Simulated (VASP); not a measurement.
Method: PBE GGA, VASP's PBE PAW potentials (set 64) (plane waves; VASP 6.6.1).

A VASP calculation is set up with these files.

### POSCAR
```
As
1
    3.0954836620    -1.7884518361    -0.1252090758
    3.0954836620     1.7884518361    -0.1252090758
    2.1819067307    -0.0000000000     2.8346986031
As
2
Direct
  0.2502504559   0.2502504559   0.2502504608
  0.7497495441   0.7497495441   0.7497495392
```

INCAR:
```
SYSTEM = As
PREC = Accurate; ENCUT = 500; LREAL = .FALSE.
LASPH = .TRUE.
EDIFF = 1E-6; NELM = 100; ALGO = Normal
LMAXMIX = 4
ISMEAR = 1; SIGMA = 0.1
GGA = PE
IBRION = 2; NSW = 40; ISIF = 3
EDIFFG = -0.02; PSTRESS = 300
LWAVE = .FALSE.; LCHARG = .FALSE.
```

KPOINTS:
```
Automatic mesh
0
Gamma
12 12 12
0 0 0
```

POTCAR, in this order: As (PBE.64 set). Program: vasp_std.

Output

File OSZICAR:
```
       N       E                     dE             d eps       ncg     rms          rms(c)
DAV:   1     0.297824023543E+02    0.29782E+02   -0.45563E+03  3402   0.930E+02
DAV:   2    -0.748916385022E+01   -0.37272E+02   -0.36116E+02  5198   0.127E+02
DAV:   3    -0.847347916625E+01   -0.98432E+00   -0.97657E+00  3961   0.243E+01
DAV:   4    -0.847790243394E+01   -0.44233E-02   -0.44115E-02  4630   0.157E+00
DAV:   5    -0.847791258144E+01   -0.10147E-04   -0.10143E-04  3950   0.519E-02    0.436E+00
DAV:   6    -0.846787817549E+01    0.10034E-01   -0.32538E-03  3771   0.492E-01    0.263E+00
DAV:   7    -0.846439999594E+01    0.34782E-02   -0.65298E-03  3592   0.755E-01    0.973E-02
DAV:   8    -0.846447677243E+01   -0.76776E-04   -0.13708E-04  4048   0.932E-02    0.298E-02
DAV:   9    -0.846448810698E+01   -0.11335E-04   -0.17253E-05  3993   0.357E-02    0.520E-03
DAV:  10    -0.846448847634E+01   -0.36935E-06   -0.19024E-06  3545   0.976E-03
   1 F= -.24045463E+01 E0= -.24044775E+01  d E =-.240455E+01
```

**OUTCAR**
```
------------------------ aborting loop because EDIFF is reached ----------------------------------------
  FORCE on cell =-STRESS in cart. coord.  units (eV):
  Direction    XX          YY          ZZ          XY          YZ          ZX
  --------------------------------------------------------------------------------------
  Total        6.0621217      6.0614490      6.0615065      0.0000000      0.0000000      0.0002010
  in kB      300.1078984    300.0745968    300.0774410      0.0000000      0.0000000      0.0099484
  external PRESSURE =       0.0866454 kB  Pullay stress =     300.0000000 kB
  volume of cell :       32.36
      direct lattice vectors                 reciprocal lattice vectors
     3.095483662 -1.788451836 -0.125209076     0.156648532 -0.279571409 -0.120574543
     3.095483662  1.788451836 -0.125209076     0.156648532  0.279571409 -0.120574543
     2.181906731  0.000000000  2.834698603     0.013838380  0.000000000  0.342119598
 POSITION                                       TOTAL-FORCE (eV/Angst)
 -----------------------------------------------------------------------------------
      2.09532      0.00000      0.64672        -0.000529      0.000000     -0.000163
      6.27756      0.00000      1.93756         0.000529      0.000000      0.000163
 -----------------------------------------------------------------------------------
    total drift:                                0.000000     -0.000000      0.000000
  FREE ENERGIE OF THE ION-ELECTRON SYSTEM (eV)
  ---------------------------------------------------
  free  energy   TOTEN  =        -8.4644884763 eV

  energy  without entropy=       -8.4642821961  energy(sigma->0) =       -8.46441972
  enthalpy is  TOTEN    =        -2.4045462991 eV   P V=        6.0599421772

 reached required accuracy - stopping structural energy minimisation
```
(Selected blocks of OUTCAR.)

The crystal is arsenic, started from the A7 structure and relaxed first under an external pressure of 30 GPa. There the A7 distortion has all but vanished: the cell is simple cubic to within the relaxation's accuracy, with six neighbours at 2.53 Å around each atom.
